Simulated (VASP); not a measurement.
A convergence study with VASP on Ag (fcc): one setting is varied, all else stays as given below, so the limit is that of these other settings. Each run relaxes cell and ions from the cell shown.

```xyz
1
Lattice="0.0000 2.0450 2.0450 2.0450 0.0000 2.0450 2.0450 2.0450 0.0000" Properties=species:S:1:pos:R:3 pbc="T T T"
Ag     0.0000     0.0000     0.0000
```

Level of theory: LDA (Ceperley-Alder, Perdew-Zunger), VASP's LDA PAW potentials (set 64) (plane waves; VASP). The tightest run used: 550 eV cut-off, 20×20×20 Γ-centred mesh, first-order Methfessel-Paxton smearing of 0.10 eV, potentials Ag.

```tsv
setting	relaxed volume (Å³/atom)	E (eV/atom)	irreducible k-points
2×2×2 mesh	19.275	-1.8024	3
3×3×3 mesh	15.622	-4.1311	4
4×4×4 mesh	16.200	-3.5887	8
5×5×5 mesh	15.915	-3.9086	10
6×6×6 mesh	16.141	-3.7055	16
```

**Question.** These are the cheaper rows. Estimate the results at 20×20×20 mesh, and how far the last row shown lies from them.

**Answer.** 
| quantity | tightest run | last row shown is off by |
|---|---|---|
| relaxed volume (Å³/atom) | 16.033 | 0.107 |
| E (eV/atom) | -3.7849 | 0.0794 |

The compound is Ag in the fcc structure.
